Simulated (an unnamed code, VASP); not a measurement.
# Two plane-wave programs on TeRu

```
CELL_PARAMETERS angstrom
1.89754 3.28664 0.00000
-5.69262 3.28664 0.00000
0.00000 0.00000 3.70381
ATOMIC_POSITIONS crystal
Ru 0.00000 0.00000 0.00000
Ru 0.50000 0.50000 0.00000
Te 0.50000 0.83333 0.50000
Te 0.00000 0.33333 0.50000
```

The cell comes from a database or a generator and needn't be the stable form of this composition.

Alike in both runs: task single point; functional LDA; k mesh 5 × 3 × 5; occupations gaussian, width 0.05 eV; collinear spin, antiferromagnetic start; Hubbard terms Ru d U = 2 eV.

|  | VASP | unnamed code |
| --- | --- | --- |
| version | VASP 6.6.1 | unnamed code |
| potentials or method | VASP PAW LDA potentials, release 64 (Ru_pv, Te) | unnamed-code PAW |
| plane-wave cutoff (eV) | 520 | 420 |
| valence electrons in the cell | 40 | 64 |

The unnamed code gave:

* gap on the k mesh at the Fermi level (eV): none
* pressure (GPa): -20.5
* largest component of the traceless stress (GPa): 4.71
* rms of the force components (eV/Å): 0.012
* net moment per atom (μB): 0.00
* size of the moment on the site where the two differ most (μB): 0.11

Q: Which values does VASP return?

A: gap on the k mesh at the Fermi level (eV): none; pressure (GPa): -19.9; largest component of the traceless stress (GPa): 4.50; rms of the force components (eV/Å): 0.023; net moment per atom (μB): 0.00; size of the moment on the site where the two differ most (μB): 0.29.

Site moments also hang on the region over which each program counts them. The programs project onto different local orbitals, so the same U acts differently. Atom by atom the forces differ by 0.011 eV/Å (rms over components). A gap of «none» marks a metal or a gap that the smearing closes. The two sets of potentials don't hold the same shells in valence.

Caveats: the U is typed as a test and isn't derived for this compound; the magnetic or orbital state may not be the lowest (unnamed code); the PAW data sets come from PBE, with cores solved anew for the run's functional, which leaves a small shift of forces and pressure (unnamed code). Spin-orbit coupling is left out, which matters for the levels of Te. The state reached can hang on the start; a lower one may exist.

Run times:

|  | VASP | unnamed code |
| --- | --- | --- |
| wall time | not given | 127 s |
| run on | 1 core | 2 threads |
| processor | AMD EPYC 7R43 (Zen 3) | Intel Xeon at 2.7 GHz |
| launch command | `mpirun -np 1 vasp_std > vasp.out` | `dft run input.yaml --threads 2 --pin off --max-ram 5632MiB --backend cpu --events-out ev --progress --plain --runs-dir out` |

Each time is that of a single run on a host shared with other jobs, which can slow it. A time includes anything else that the run computed. The unnamed code was a development build.
